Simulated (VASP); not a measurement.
Here is the system:

```
CaO
1.0
    0.00000     2.41955     2.41955
    2.41955     0.00000     2.41955
    2.41955     2.41955     0.00000
Ca O
1 1
Direct
  0.00000   0.00000   0.00000
  0.50000   0.50000   0.50000
```

All values below come from PBE GGA, VASP's PBE PAW potentials (set 64) (plane waves; VASP). Numerical set-up: 600 eV cut-off, 12×12×12 Γ-centred mesh, Gaussian smearing of 0.050 eV, potentials Ca_sv O.

Each row applies one change to this cell, which was relaxed at other settings and keeps the small stress of the first row; at a fixed cut-off the stress holds a Pulay part, so it need not integrate to ΔE exactly. Stress is in GPa, positive when the cell is compressed; gaps are those on the k-mesh, and 0.00 means metallic.

```json
[
 {"change": "none", "ΔE (meV/atom)": "0.0", "σxx": "-0.09", "σyy": "-0.09", "σzz": "-0.09", "largest shear component, with its sign (GPa)": "0.00", "gap (eV)": "3.64"},
 {"change": "shear strain γ_xy = +0.5 %", "ΔE (meV/atom)": "0.1", "σxx": "-0.09", "σyy": "-0.09", "σzz": "-0.09", "largest shear component, with its sign (GPa)": "-0.38", "gap (eV)": "3.63"},
 {"change": "shear strain γ_xy = -0.5 %", "ΔE (meV/atom)": "0.1", "σxx": "-0.09", "σyy": "-0.09", "σzz": "-0.09", "largest shear component, with its sign (GPa)": "0.38", "gap (eV)": "3.63"},
 {"change": "shear strain γ_xy = +1.0 %", "ΔE (meV/atom)": "0.3", "σxx": "-0.09", "σyy": "-0.09", "σzz": "-0.10", "largest shear component, with its sign (GPa)": "-0.75", "gap (eV)": "3.62"},
 {"change": "shear strain γ_xy = -1.0 %", "ΔE (meV/atom)": "0.3", "σxx": "-0.09", "σyy": "-0.09", "σzz": "-0.10", "largest shear component, with its sign (GPa)": "0.75", "gap (eV)": "3.62"},
 {"change": "shear strain γ_xy = +1.5 %", "ΔE (meV/atom)": "0.7", "σxx": "-0.08", "σyy": "-0.08", "σzz": "-0.10", "largest shear component, with its sign (GPa)": "-1.13", "gap (eV)": "3.62"},
 {"change": "shear strain γ_xy = -1.5 %", "ΔE (meV/atom)": "0.7", "σxx": "-0.08", "σyy": "-0.08", "σzz": "-0.10", "largest shear component, with its sign (GPa)": "1.13", "gap (eV)": "3.62"},
 {"change": "shear strain γ_xy = +2.0 %", "ΔE (meV/atom)": "1.3", "σxx": "-0.08", "σyy": "-0.08", "σzz": "-0.12", "largest shear component, with its sign (GPa)": "-1.50", "gap (eV)": "3.61"},
 {"change": "shear strain γ_xy = -2.0 %", "ΔE (meV/atom)": "1.3", "σxx": "-0.08", "σyy": "-0.08", "σzz": "-0.12", "largest shear component, with its sign (GPa)": "1.50", "gap (eV)": "3.61"},
 {"change": "shear strain γ_xy = +2.5 %", "ΔE (meV/atom)": "2.1", "σxx": "-0.07", "σyy": "-0.07", "σzz": "-0.13", "largest shear component, with its sign (GPa)": "-1.88", "gap (eV)": "3.59"},
 {"change": "shear strain γ_xy = -2.5 %", "ΔE (meV/atom)": "2.1", "σxx": "-0.07", "σyy": "-0.07", "σzz": "-0.13", "largest shear component, with its sign (GPa)": "1.88", "gap (eV)": "3.59"},
 {"change": "shear strain γ_xy = +3.0 %", "ΔE (meV/atom)": "3.0", "σxx": "-0.06", "σyy": "-0.06", "σzz": "-0.15", "largest shear component, with its sign (GPa)": "-2.26", "gap (eV)": "3.58"},
 {"change": "shear strain γ_xy = -3.0 %", "ΔE (meV/atom)": "3.0", "σxx": "-0.06", "σyy": "-0.06", "σzz": "-0.15", "largest shear component, with its sign (GPa)": "2.26", "gap (eV)": "3.58"}
]
```

Failed runs are left out, and for metals the shear rows, which the mesh's noise covers.

The compound is CaO in the rock salt structure.
